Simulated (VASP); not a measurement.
These are PBE GGA, VASP's PBE PAW potentials (set 64) (plane waves; VASP) values and carry that method's errors.

VASP ran on this input.

**INCAR**
```
! general
SYSTEM =FePt
PREC   =Accurate
ENCUT  =300   ! plane-wave cut-off (eV)
LREAL  =.False.
LASPH  =.True.

! electronic loop
EDIFF  =1E-6   ! SCF stop (eV)
NELM   =100   ! most electronic steps
ALGO   =Normal   ! blocked Davidson
LMAXMIX=6

! smearing
ISMEAR =0
SIGMA  =0.1   ! width (eV)

! functional
GGA    =PE   ! PBE

! spin
ISPIN  =2

! ions
ISIF   =2   ! forces and stress, cell fixed

! output
LWAVE  =.False.
LCHARG =.False.
LORBIT =11
```

File KPOINTS:
```
kpoints
0
Gamma
12 12 9
0 0 0
```

**POSCAR**
```
FePt
1.0
  2.6870800000   0.0000000000   0.0000000000
  0.0000000000   2.6870800000   0.0000000000
  0.0000000000   0.0000000000   3.6813000000
Fe Pt
1 1
Cartesian
  0.0000000000   0.0000000000   0.0000000000
  1.3435400000   1.3435400000   1.8406500000
```

POTCAR, in this order: Fe Pt (PBE.64 set). Program: vasp_std. The INCAR's line for the spin-polarised start is left out here.

The run wrote:

File OUTCAR:
```
 ion  position               nearest neighbor table
   1  0.000  0.000  0.000-   2 2.65   2 2.65   2 2.65   2 2.65   2 2.65   2 2.65   2 2.65   2 2.65
  LATTYP: Found a simple tetragonal cell.
 ALAT       =     2.6870800000
 C/A-ratio  =     1.3700001489
 Subroutine PRICEL returns:
 Original cell was already a primitive cell.
 Subroutine GETGRP returns: Found 16 space group operations
The static configuration has the point symmetry D_4h.
The dynamic configuration has the point symmetry D_4h.
The overall configuration has the point symmetry D_4h.
 Subroutine INISYM returns: Found 16 space group operations
 Subroutine IBZKPT returns following result:
 Found    140 irreducible k-points:

 Following reciprocal coordinates:
            Coordinates               Weight
  0.000000  0.000000  0.000000      1.000000
  0.083333  0.000000  0.000000      4.000000
  0.166667  0.000000  0.000000      4.000000
  0.250000  0.000000  0.000000      4.000000
  0.333333  0.000000  0.000000      4.000000
  0.416667  0.000000  0.000000      4.000000
  0.500000  0.000000  0.000000      2.000000
  0.083333  0.083333  0.000000      4.000000
  0.166667  0.083333  0.000000      8.000000
  0.250000  0.083333  0.000000      8.000000
  0.333333  0.083333  0.000000      8.000000
  0.416667  0.083333  0.000000      8.000000
  0.500000  0.083333  0.000000      4.000000
  0.166667  0.166667  0.000000      4.000000
  0.250000  0.166667  0.000000      8.000000
  0.333333  0.166667  0.000000      8.000000
  0.416667  0.166667  0.000000      8.000000
  0.500000  0.166667  0.000000      4.000000
  0.250000  0.250000  0.000000      4.000000
  0.333333  0.250000  0.000000      8.000000
  0.416667  0.250000  0.000000      8.000000
  0.500000  0.250000  0.000000      4.000000
  0.333333  0.333333  0.000000      4.000000
  0.416667  0.333333  0.000000      8.000000
  0.500000  0.333333  0.000000      4.000000
  0.416667  0.416667  0.000000      4.000000
  0.500000  0.416667  0.000000      4.000000
  0.500000  0.500000  0.000000      1.000000
  0.000000  0.000000  0.111111      2.000000
  0.083333  0.000000  0.111111      8.000000
  0.166667  0.000000  0.111111      8.000000
  0.250000  0.000000  0.111111      8.000000
  0.333333  0.000000  0.111111      8.000000
  0.416667  0.000000  0.111111      8.000000
  0.500000  0.000000  0.111111      4.000000
  0.083333  0.083333  0.111111      8.000000
  0.166667  0.083333  0.111111     16.000000
  0.250000  0.083333  0.111111     16.000000
  0.333333  0.083333  0.111111     16.000000
  0.416667  0.083333  0.111111     16.000000
   k-points           NKPTS =    140   k-points in BZ     NKDIM =    140   number of bands    NBANDS=     16
   number of dos      NEDOS =    301   number of ions     NIONS =      2
   total plane-waves  NPLWV =   6144
   dimension x,y,z NGX =    16 NGY =   16 NGZ =   24
   dimension x,y,z NGXF=    32 NGYF=   32 NGZF=   48
   ions per type =               1   1
   PREC   = accura    normal or accurate (medium, high low for compatibility)
   ISTART =      0    job   : 0-new  1-cont  2-samecut
   ICHARG =      2    charge: 1-file 2-atom 10-const
   ISPIN  =      2    spin polarized calculation?
   LNONCOLLINEAR =      F non collinear calculations
   LSORBIT =      F    spin-orbit coupling
   INIWAV =      1    electr: 0-lowe 1-rand  2-diag
   ENCUT  =  300.0 eV  22.05 Ry    4.70 a.u.   3.79  3.79  5.20*2*pi/ulx,y,z
   NELM   =    100;   NELMIN=  2; NELMDL= -5     # of ELM steps
   EDIFF  = 0.1E-05   stopping-criterion for ELM
   LREAL  =      F    real-space projection
   NLSPLINE    = F    spline interpolate recip. space projectors
...
```

OSZICAR:
```
       N       E                     dE             d eps       ncg     rms          rms(c)
DAV:   1     0.562641357529E+02    0.56264E+02   -0.64052E+03  9760   0.810E+02
DAV:   2    -0.145135514978E+02   -0.70778E+02   -0.63237E+02  9304   0.188E+02
DAV:   3    -0.159288775271E+02   -0.14153E+01   -0.14028E+01 11744   0.315E+01
DAV:   4    -0.159433966288E+02   -0.14519E-01   -0.14508E-01 10288   0.283E+00
DAV:   5    -0.159438133022E+02   -0.41667E-03   -0.41667E-03 11960   0.510E-01    0.182E+01
DAV:   6    -0.171798717141E+02   -0.12361E+01   -0.12856E+01  9960   0.723E+01    0.230E+01
DAV:   7    -0.149014652253E+02    0.22784E+01   -0.81921E+00 11440   0.681E+01    0.847E+00
DAV:   8    -0.148244858248E+02    0.76979E-01   -0.42834E-01 10728   0.933E+00    0.402E+00
DAV:   9    -0.147847637444E+02    0.39722E-01   -0.47450E-02 13024   0.406E+00    0.207E+00
DAV:  10    -0.147682003090E+02    0.16563E-01   -0.33210E-02 12736   0.376E+00    0.505E-01
DAV:  11    -0.147682302292E+02   -0.29920E-04   -0.26465E-03 10768   0.636E-01    0.231E-01
DAV:  12    -0.147682712390E+02   -0.41010E-04   -0.18504E-04 10672   0.161E-01    0.795E-02
DAV:  13    -0.147682623042E+02    0.89347E-05   -0.22919E-05 11880   0.766E-02    0.335E-02
DAV:  14    -0.147682590458E+02    0.32584E-05   -0.62172E-06 10816   0.571E-02    0.112E-02
DAV:  15    -0.147682584103E+02    0.63549E-06   -0.47432E-07  5104   0.816E-03
   1 F= -.14768258E+02 E0= -.14764719E+02  d E =-.707811E-02  mag=     3.2134
```

File OUTCAR:
```
------------------------ aborting loop because EDIFF is reached ----------------------------------------
  FORCE on cell =-STRESS in cart. coord.  units (eV):
  Direction    XX          YY          ZZ          XY          YZ          ZX
  --------------------------------------------------------------------------------------
  Total        1.8514095      1.8514095      2.0141227      0.0000000      0.0000000      0.0000000
  in kB      111.5965253    111.5965253    121.4043106      0.0000000      0.0000000      0.0000000
  external PRESSURE =     114.8657871 kB  Pullay stress =       0.0000000 kB
  volume of cell :       26.58
      direct lattice vectors                 reciprocal lattice vectors
     2.687080000  0.000000000  0.000000000     0.372151183  0.000000000  0.000000000
     0.000000000  2.687080000  0.000000000     0.000000000  0.372151183  0.000000000
     0.000000000  0.000000000  3.681300000     0.000000000  0.000000000  0.271643170
 POSITION                                       TOTAL-FORCE (eV/Angst)
 -----------------------------------------------------------------------------------
      0.00000      0.00000      0.00000         0.000000      0.000000      0.000000
      1.34354      1.34354      1.84065         0.000000      0.000000      0.000000
 -----------------------------------------------------------------------------------
    total drift:                                0.000000      0.000000      0.000000
  FREE ENERGIE OF THE ION-ELECTRON SYSTEM (eV)
  ---------------------------------------------------
  free  energy   TOTEN  =       -14.7682584103 eV

  energy  without entropy=      -14.7611803046  energy(sigma->0) =      -14.76471936

 total charge

# of ion       s       p       d       tot
------------------------------------------
    1        0.424   0.484   6.151   7.060
    2        0.736   0.714   8.071   9.521
--------------------------------------------------
tot          1.160   1.199  14.222  16.581

 magnetization (x)

# of ion       s       p       d       tot
------------------------------------------
    1        0.004  -0.008   2.864   2.860
    2       -0.026  -0.070   0.419   0.323
--------------------------------------------------
tot         -0.022  -0.078   3.283   3.183
```
(Selected blocks of OUTCAR.)

At this cut-off the stress carries a Pulay error, which pulls relaxed volumes low. The run has a spin-polarised start.

The cell was scaled from a computed database's FePt entry and is compressed at this level, hence the large positive pressure; how it stands against other phases isn't given here. The cell was not relaxed at this level.
